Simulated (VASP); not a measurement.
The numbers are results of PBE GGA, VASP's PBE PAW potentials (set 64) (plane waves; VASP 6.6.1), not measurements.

VASP input:

KPOINTS:
```
K-points
0
G
  1 1 1
0 0 0
```

**INCAR**
```
SYSTEM = C62Ge
PREC = Normal
ENCUT = 400
EDIFF = 1E-6
NELM = 100
ALGO = Fast
LREAL = Auto
LASPH = .TRUE.
ISMEAR = 0
SIGMA = 0.05
GGA = PE
LMAXMIX = 4
LWAVE = .TRUE.
LCHARG = .FALSE.
NELMIN = 4
ISYM = 0
NELECT = 251.0
ISPIN = 2
NUPDOWN = 3
MAGMOM = 63*0.0476
LORBIT = 11
LHYPERFINE = .TRUE.
```

**POSCAR**
```
C62Ge
1.0
  7.1465551589   0.0000000000   0.0000000000
  0.0000000000   7.1465551589   0.0000000000
  0.0000000000   0.0000000000   7.1465551589
C Ge
62 1
Cartesian
  3.5592451812   0.0045098279   0.0050821777
  4.4393024349   0.9191075255   0.9195066877
  5.3343207468   1.8108554586   0.0297734385
  6.2261176881   2.7057005036   0.9196013531
  5.3342961762   0.0294202108   1.8112076194
  6.2261187358   0.9191066643   2.7060855221
  7.1308524999   0.0143884825   0.0146937598
  0.8716555477   0.8997573391   0.9001744706
  1.7542441748   1.7883160348   7.1431649882
  2.6409881515   2.6714591703   0.8675947149
  3.5625564911   3.5826033337   0.0026166762
  4.4737209506   4.5043096003   0.8676162082
  5.3569344462   5.3909336006   7.1431708027
  6.2453909104   6.2735351095   0.9001301634
  1.7542676777   7.1427844156   1.7886548987
  2.6410439261   0.8670481550   2.6718468080
  3.4445913588   1.7486141573   1.7490415249
  5.3964497028   3.7005808166   1.7492009867
  6.2780484828   4.5041668307   2.6719731720
  3.5627645559   0.0021256992   3.5830304761
  4.4737215195   0.8670306674   4.5046690077
  5.3964960139   1.7488425019   3.7010278165
  6.2781067236   2.6715594208   4.5045434163
  5.3570187384   7.1428050748   5.3914479782
  6.2456173147   0.8996996271   6.2740327741
  7.1406345038   3.5859093858   0.0050275765
  0.8784651377   4.4748123404   0.8725964603
  1.7817566420   5.3633427672   7.1363104263
  2.6702618415   6.2667116279   0.8725589394
  7.1158113304   1.8108185188   1.8112620711
  0.8843470421   2.6802992711   2.6807066876
  1.7489277117   3.5916493296   1.7592541651
  2.6310235724   4.5142963244   2.5623777371
  3.5535295193   5.3962135613   1.7591810016
  4.4649449709   6.2609022325   2.6807344305
  7.1405880147   0.0046747640   3.5865218806
  0.8784142936   0.8722288472   4.4751568665
  1.7489983082   1.7586854523   3.5920160007
  2.6311811497   2.5619215246   4.5144470931
  4.5833050218   4.5142714387   4.5144845139
  5.3866627878   5.3962871630   3.5921414292
  6.2730536810   6.2668497386   4.4752731567
  1.7817750916   7.1359735641   5.3637364023
  2.6704661922   0.8720032290   6.2671424137
  3.5537322506   1.7586845347   5.3967246272
  4.4648143883   2.6803656433   6.2613475501
  5.3865043029   3.5914889594   5.3967518720
  6.2730538133   4.4746674426   6.2673028924
  0.0023046097   5.3909028726   1.7887912685
  0.8873305123   6.2577904173   2.6776739212
  7.1430856064   3.5825166510   3.5831014614
  0.9117545950   4.4519277215   4.4523400963
  1.8015664077   5.3435612819   3.5574825698
  2.6933621005   6.2334707866   4.4522394642
  0.0025287221   1.7884414232   5.3913323348
  0.8875536849   2.6772762104   6.2584543273
  1.8015680063   3.5570104427   5.3441282624
  2.6933498727   4.4520042368   6.2340190839
  3.5883138715   5.3437505455   5.3441948626
  4.4679984531   6.2578274064   6.2583643972
  0.0091875098   5.3633786264   5.3639998215
  0.8962007015   6.2491022023   6.2495419862
  4.0125754032   3.1327152507   3.1332294532
```

POTCAR, in this order: C Ge (PBE.64 set). Program: vasp_gam. Read from the step before: WAVECAR.

Output of the run:

OUTCAR:
```
 ion  position               nearest neighbor table
   1  0.498  0.001  0.001-  44 1.52  29 1.52  60 1.56   2 1.56
   2  0.621  0.129  0.129-  17 1.54   5 1.55   3 1.55   1 1.56
   3  0.746  0.253  0.004-  46 1.53   4 1.55   2 1.55  25 1.57
   4  0.871  0.379  0.129-  18 1.54  30 1.55   3 1.55  26 1.56
   5  0.746  0.004  0.253-  35 1.53   2 1.55   6 1.55  14 1.57
   6  0.871  0.129  0.379-  22 1.54  30 1.55   5 1.55  36 1.56
   7  0.998  0.002  0.002-  25 1.53   8 1.53  14 1.53  62 1.58
   8  0.122  0.126  0.126-   7 1.53  15 1.54   9 1.54  30 1.57
   9  0.245  0.250  1.000-  56 1.52  10 1.52   8 1.54  44 1.56
  10  0.370  0.374  0.121-  17 1.51   9 1.52  11 1.56  32 1.56
  11  0.498  0.501  0.000-  58 1.53  46 1.55  10 1.56  12 1.56
  12  0.626  0.630  0.121-  18 1.51  13 1.52  11 1.56  34 1.56
  13  0.750  0.754  1.000-  60 1.52  12 1.52  14 1.54  48 1.56
  14  0.874  0.878  0.126-   7 1.53  13 1.54  49 1.54   5 1.57
  15  0.245  0.999  0.250-  16 1.52  50 1.52   8 1.54  29 1.56
  16  0.370  0.121  0.374-  17 1.51  15 1.52  20 1.56  38 1.56
  17  0.482  0.245  0.245-  10 1.51  16 1.51   2 1.54  63 2.04
  18  0.755  0.518  0.245-  19 1.51  12 1.51   4 1.54  63 2.04
  19  0.878  0.630  0.374-  18 1.51  49 1.52  51 1.56  41 1.56
  20  0.499  0.000  0.501-  54 1.53  35 1.55  21 1.56  16 1.56
  21  0.626  0.121  0.630-  22 1.51  24 1.52  20 1.56  45 1.56
  22  0.755  0.245  0.518-  23 1.51  21 1.51   6 1.54  63 2.04
  23  0.878  0.374  0.630-  22 1.51  55 1.52  51 1.56  47 1.56
  24  0.750  0.999  0.754-  21 1.52  60 1.52  25 1.54  42 1.56
  25  0.874  0.126  0.878-   7 1.53  24 1.54  55 1.54   3 1.57
  26  0.999  0.502  0.001-  48 1.52  27 1.52  56 1.56   4 1.56
  27  0.123  0.626  0.122-  32 1.52  26 1.52  28 1.54  49 1.56
  28  0.249  0.750  0.999-  62 1.53  27 1.54  29 1.54  58 1.57
  29  0.374  0.877  0.122-  34 1.52   1 1.52  28 1.54  15 1.56
  30  0.996  0.253  0.253-  31 1.53   6 1.55   4 1.55   8 1.57
  31  0.124  0.375  0.375-  30 1.53  51 1.55  32 1.56  38 1.56
  32  0.245  0.503  0.246-  33 1.51  27 1.52  31 1.56  10 1.56
  33  0.368  0.632  0.359-  34 1.51  32 1.51  53 1.54  63 2.04
  34  0.497  0.755  0.246-  33 1.51  29 1.52  35 1.56  12 1.56
  35  0.625  0.876  0.375-   5 1.53  20 1.55  34 1.56  41 1.56
  36  0.999  0.001  0.502-  37 1.52  42 1.52  50 1.56   6 1.56
  37  0.123  0.122  0.626-  38 1.52  36 1.52  43 1.54  55 1.56
  38  0.245  0.246  0.503-  39 1.51  37 1.52  31 1.56  16 1.56
  39  0.368  0.358  0.632-  38 1.51  45 1.51  57 1.54  63 2.04
  40  0.641  0.632  0.632-  41 1.51  47 1.51  59 1.54  63 2.04
  41  0.754  0.755  0.503-  40 1.51  42 1.52  35 1.56  19 1.56
  42  0.878  0.877  0.626-  41 1.52  36 1.52  61 1.54  24 1.56
  43  0.249  0.999  0.751-  62 1.53  44 1.54  37 1.54  54 1.57
  44  0.374  0.122  0.877-  45 1.52   1 1.52  43 1.54   9 1.56
  45  0.497  0.246  0.755-  39 1.51  44 1.52  46 1.56  21 1.56
  46  0.625  0.375  0.876-   3 1.53  11 1.55  45 1.56  47 1.56
  47  0.754  0.503  0.755-  40 1.51  48 1.52  46 1.56  23 1.56
  48  0.878  0.626  0.877-  47 1.52  26 1.52  61 1.54  13 1.56
  49  0.000  0.754  0.250-  19 1.52  50 1.52  14 1.54  27 1.56
  50  0.124  0.876  0.375-  49 1.52  15 1.52  36 1.56  53 1.56
  51  1.000  0.501  0.501-  52 1.53  31 1.55  23 1.56  19 1.56
  52  0.128  0.623  0.623-  51 1.53  53 1.55  57 1.55  61 1.57
  53  0.252  0.748  0.498-  33 1.54  52 1.55  54 1.55  50 1.56
  54  0.377  0.872  0.623-  20 1.53  53 1.55  59 1.55  43 1.57
  55  0.000  0.250  0.754-  23 1.52  56 1.52  25 1.54  37 1.56
  56  0.124  0.375  0.876-   9 1.52  55 1.52  26 1.56  57 1.56
  57  0.252  0.498  0.748-  39 1.54  52 1.55  58 1.55  56 1.56
  58  0.377  0.623  0.872-  11 1.53  59 1.55  57 1.55  28 1.57
  59  0.502  0.748  0.748-  40 1.54  58 1.55  54 1.55  60 1.56
  60  0.625  0.876  0.876-  13 1.52  24 1.52   1 1.56  59 1.56
  61  0.001  0.750  0.751-  62 1.53  48 1.54  42 1.54  52 1.57
  62  0.125  0.874  0.874-  28 1.53  43 1.53  61 1.53   7 1.58
  63  0.561  0.438  0.438-  39 2.04  40 2.04  33 2.04  22 2.04  18 2.04  17 2.04
 Subroutine IBZKPT returns following result:
 Found      1 irreducible k-points:

 Following reciprocal coordinates:
            Coordinates               Weight
  0.000000  0.000000  0.000000      1.000000
   k-points           NKPTS =      1   k-points in BZ     NKDIM =      1   number of bands    NBANDS=    158
   number of dos      NEDOS =    301   number of ions     NIONS =     63
   total plane-waves  NPLWV =  46656
   dimension x,y,z NGX =    36 NGY =   36 NGZ =   36
   dimension x,y,z NGXF=    72 NGYF=   72 NGZF=   72
...
```

**OSZICAR**
```
       N       E                     dE             d eps       ncg     rms          rms(c)
DAV:   1    -0.565708620444E+03   -0.56571E+03   -0.55030E-06   624   0.545E-03    0.152E-03
RMM:   2    -0.565708620416E+03    0.28604E-07   -0.63014E-07   369   0.206E-03    0.735E-04
RMM:   3    -0.565708620423E+03   -0.73214E-08   -0.19474E-07   422   0.106E-03    0.358E-04
RMM:   4    -0.565708620425E+03   -0.20245E-08   -0.91655E-09   187   0.510E-04
   1 F= -.56570862E+03 E0= -.56570862E+03  d E =-.307518E-14  mag=     3.0000
```

### OUTCAR
```
------------------------ aborting loop because EDIFF is reached ----------------------------------------
  FORCE on cell =-STRESS in cart. coord.  units (eV):
  Direction    XX          YY          ZZ          XY          YZ          ZX
  --------------------------------------------------------------------------------------
  Total       -3.2067737     -3.1939659     -3.1988128     14.7601552    -14.7568816     14.7596722
  in kB      -14.0763045    -14.0200839    -14.0413593     64.7904888    -64.7761189     64.7883688
  external PRESSURE =     -14.0459159 kB  Pullay stress =       0.0000000 kB
  volume of cell :      365.00
      direct lattice vectors                 reciprocal lattice vectors
     7.146555159  0.000000000  0.000000000     0.139927556  0.000000000  0.000000000
     0.000000000  7.146555159  0.000000000     0.000000000  0.139927556  0.000000000
     0.000000000  0.000000000  7.146555159     0.000000000  0.000000000  0.139927556
 POSITION                                       TOTAL-FORCE (eV/Angst)
 -----------------------------------------------------------------------------------
      3.55925      0.00451      0.00508        -0.000798      0.004727      0.002564
      4.43930      0.91911      0.91951         0.001398     -0.000015     -0.000466
      5.33432      1.81086      0.02977         0.003785     -0.003800      0.001609
      6.22612      2.70570      0.91960        -0.003703      0.004700     -0.001728
      5.33430      0.02942      1.81121         0.003933     -0.001902     -0.002045
      6.22612      0.91911      2.70609        -0.003242      0.001714      0.007338
      7.13085      0.01439      0.01469         0.004333     -0.003609      0.004396
      0.87166      0.89976      0.90017         0.000316     -0.000867     -0.002594
      1.75424      1.78832      7.14316         0.008359     -0.002572      0.005388
      2.64099      2.67146      0.86759         0.001536      0.000568     -0.001381
      3.56256      3.58260      0.00262         0.005502     -0.003360     -0.002753
      4.47372      4.50431      0.86762        -0.000385     -0.005574     -0.001958
      5.35693      5.39093      7.14317        -0.002377     -0.007797      0.003958
      6.24539      6.27354      0.90013         0.003540      0.001587     -0.000687
      1.75427      7.14278      1.78865         0.002763     -0.001522      0.003427
      2.64104      0.86705      2.67185         0.001327      0.000674      0.001224
      3.44459      1.74861      1.74904         0.000599      0.002181      0.002404
      5.39645      3.70058      1.74920         0.000896     -0.002694     -0.001155
      6.27805      4.50417      2.67197         0.003191     -0.000156      0.000182
      3.56276      0.00213      3.58303        -0.001048     -0.004483     -0.006820
      4.47372      0.86703      4.50467         0.005896      0.003693     -0.000554
      5.39650      1.74884      3.70103        -0.001149     -0.005518     -0.004729
      6.27811      2.67156      4.50454         0.002613     -0.003424      0.006201
      5.35702      7.14281      5.39145        -0.003762     -0.000593     -0.007248
      6.24562      0.89970      6.27403        -0.003234      0.005062     -0.004399
      7.14063      3.58591      0.00503        -0.003210      0.000157      0.008733
      0.87847      4.47481      0.87260        -0.004760     -0.002997      0.001003
      1.78176      5.36334      7.13631         0.003797     -0.001088      0.009802
      2.67026      6.26671      0.87256         0.005892      0.002600      0.000990
      7.11581      1.81082      1.81126         0.001159     -0.002475     -0.002284
      0.88435      2.68030      2.68071        -0.001360      0.006046      0.008217
      1.74893      3.59165      1.75925         0.003968     -0.006455     -0.006455
      2.63102      4.51430      2.56238        -0.002945     -0.002708      0.009934
      3.55353      5.39621      1.75918         0.007311      0.001024     -0.004920
      4.46494      6.26090      2.68073        -0.004639      0.001266      0.006018
      7.14059      0.00467      3.58652        -0.003836      0.002141     -0.007365
      0.87841      0.87223      4.47516         0.001220      0.000927      0.001188
      1.74900      1.75869      3.59202         0.003504     -0.004038     -0.007609
      2.63118      2.56192      4.51445        -0.005087      0.009491      0.009312
      4.58331      4.51427      4.51448        -0.006931     -0.000812      0.010727
      5.38666      5.39629      3.59214        -0.000530     -0.001046     -0.010087
      6.27305      6.26685      4.47527         0.002201     -0.000441      0.001158
      1.78178      7.13597      5.36374         0.005103      0.004836     -0.002505
      2.67047      0.87200      6.26714        -0.000497      0.006339      0.002059
      3.55373      1.75868      5.39672         0.000555     -0.005035     -0.004548
      4.46481      2.68037      6.26135        -0.001324      0.003259      0.000688
      5.38650      3.59149      5.39675         0.000881      0.000025     -0.006297
      6.27305      4.47467      6.26730        -0.001865      0.000309     -0.001101
      0.00230      5.39090      1.78879         0.002199     -0.003419     -0.002205
      0.88733      6.25779      2.67767        -0.004990      0.008546      0.001309
      7.14309      3.58252      3.58310         0.003780     -0.001023     -0.007386
      0.91175      4.45193      4.45234        -0.002395      0.006197      0.012097
      1.80157      5.34356      3.55748         0.000414      0.003905     -0.000363
      2.69336      6.23347      4.45224        -0.010312     -0.000201      0.014818
      0.00253      1.78844      5.39133        -0.002183     -0.003323     -0.001987
      0.88755      2.67728      6.25845        -0.011265     -0.000234     -0.004167
      1.80157      3.55701      5.34413         0.004511      0.001850     -0.001260
      2.69335      4.45200      6.23402        -0.010344      0.005816     -0.004502
      3.58831      5.34375      5.34419        -0.004256     -0.002460     -0.004437
      4.46800      6.25783      6.25836         0.002764      0.007150      0.002698
      0.00919      5.36338      5.36400        -0.001750     -0.002181     -0.007416
      0.89620      6.24910      6.24954         0.000675     -0.004928     -0.006850
      4.01258      3.13272      3.13323         0.004256     -0.004043     -0.007181
 -----------------------------------------------------------------------------------
    total drift:                               -0.007956      0.003746      0.006728
  FREE ENERGIE OF THE ION-ELECTRON SYSTEM (eV)
  ---------------------------------------------------
  free  energy   TOTEN  =      -565.7086204249 eV

  energy  without entropy=     -565.7086204249  energy(sigma->0) =     -565.70862042

 total charge

# of ion       s       p       d       tot
------------------------------------------
    1        0.833   1.753   0.000   2.585
    2        0.824   1.735   0.000   2.560
    3        0.826   1.743   0.000   2.568
    4        0.824   1.735   0.000   2.560
    5        0.826   1.743   0.000   2.569
    6        0.824   1.735   0.000   2.560
    7        0.828   1.750   0.000   2.579
    8        0.826   1.746   0.000   2.572
    9        0.831   1.760   0.000   2.591
   10        0.830   1.757   0.000   2.587
   11        0.826   1.738   0.000   2.564
   12        0.830   1.757   0.000   2.587
   13        0.831   1.760   0.000   2.591
   14        0.826   1.745   0.000   2.572
   15        0.831   1.760   0.000   2.591
   16        0.830   1.757   0.000   2.587
   17        0.837   1.756   0.000   2.592
   18        0.837   1.756   0.000   2.592
   19        0.830   1.757   0.000   2.587
   20        0.826   1.738   0.000   2.564
   21        0.830   1.757   0.000   2.587
...
```
(Selected blocks of OUTCAR.)

At this cut-off the stress carries a Pulay error, which pulls relaxed volumes low. The cell is charged, with a uniform compensating background.  The supercell is sampled at Γ alone, which is coarse: total energies, pressure and levels can be off, energies of defects by several tenths of an eV.

The cell is a supercell with a defect, built from C (diamond): Ge_C-vac_C, charge +1.
